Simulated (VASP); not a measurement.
Data:

```xyz
2
Lattice="0.0000 2.3399 2.3399 2.3399 0.0000 2.3399 2.3399 2.3399 0.0000" Properties=species:S:1:pos:R:3 pbc="T T T"
Zr     2.3399     2.3399     2.3399
N      0.0000     0.0000     0.0000
```

All values below come from PBE GGA, VASP's PBE PAW potentials (set 64) (plane waves; VASP). Settings: 400 eV cut-off, 8×8×8 Γ-centred mesh, Fermi-Dirac smearing of 0.050 eV, potentials Zr_sv N.

At this cut-off the stress carries a Pulay error, which pulls relaxed volumes low.

Problem. Give the stress tensor in GPa (positive for a compressed cell).

Solution. 
```
-14.49    0.00    0.00
  0.00  -14.49    0.00
  0.00    0.00  -14.49
```
The pressure is its mean diagonal, -14.49 GPa.

The structure comes from a computed database's ZrN entry; how it stands against other phases isn't given here. The cell was not relaxed at this level. The electron count is odd and the run is not spin-polarised, which forces a metal.
